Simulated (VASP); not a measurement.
```yaml
crystal:
  lattice:
    - [-2.70000, 2.70000, 5.22000]
    - [2.70000, -2.70000, 5.22000]
    - [2.70000, 2.70000, -5.22000]
  atoms:
    - { symbol: Zn, position: [0.99318, 0.99719, 0.99070] }
    - { symbol: Zn, position: [0.75480, 0.25404, 0.50368] }
    - { symbol: Si, position: [0.49936, 0.50110, 0.00756] }
    - { symbol: Si, position: [0.26347, 0.75175, 0.51265] }
    - { symbol: P, position: [0.87390, 0.85846, 0.48495] }
    - { symbol: P, position: [0.14310, 0.61523, 0.00299] }
    - { symbol: P, position: [0.37218, 0.39320, 0.51721] }
    - { symbol: P, position: [0.60001, 0.12903, 0.98026] }
```

All values below come from PBE GGA, VASP's PBE PAW potentials (set 64) (plane waves; VASP). Numerical set-up: 300 eV cut-off, 3×3×4 Γ-centred mesh, Fermi-Dirac smearing of 0.050 eV, potentials Zn Si P.

At this cut-off the stress carries a Pulay error, which pulls relaxed volumes low.

Task: Give the force on each atom (eV/Å).

Result: 
| atom | Fx | Fy | Fz |
|---|---|---|---|
| Zn1 | 0.180 | 0.223 | -0.095 |
| Zn2 | -0.150 | -0.215 | -0.386 |
| Si3 | -0.382 | -0.174 | 0.991 |
| Si4 | -0.289 | -1.267 | -0.212 |
| P5 | -0.325 | 0.043 | 0.419 |
| P6 | 1.336 | 0.107 | -0.613 |
| P7 | -0.187 | 0.481 | -0.186 |
| P8 | -0.183 | 0.801 | 0.082 |

Task: Give the stress tensor in GPa (positive for a compressed cell).

Result: 
```
 1.56  -0.53   1.05
-0.53   1.62   0.46
 1.05   0.46   1.91
```
The pressure is its mean diagonal, 1.69 GPa.

The structure is a typed ZnSiP2 crystal. The cell was not relaxed at this level, atoms are displaced from their ideal sites. The k-mesh is coarse (spacing up to 0.44 per Å, 2π included), so the numbers may not be converged in it.
